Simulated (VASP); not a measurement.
AlP (zinc blende): the PBEsol highest Γ mode (no LO-TO splitting) against the volume, with the cell scaled uniformly; PBEsol's own equilibrium is at 20.472 Å³/atom. VASP (PAW), 400 eV cut-off, 10×10×10 Γ-centred mesh, Gaussian smearing of 0.010 eV, potentials Al P.  Fit ln ω as a straight line in ln V.

```
V (Å³/atom)  ln(ω/cm⁻¹)
-----------  ----------
18.015           6.2252
18.63            6.1859
19.244           6.1472
19.858           6.1096
20.472           6.0729
21.086           6.0369
```

Fit the rows as the text says and predict the value at 21.7.

The slope is -1.20, a mode Grüneisen parameter of 1.20. The line misses the rows by up to 0.0006 and gives 6.0031 at 21.7. The run gave 6.0017, -0.0014 from the line.

Left out are failed runs and those whose mesh is unfit for this quantity.

The compound is AlP in the zinc blende structure.
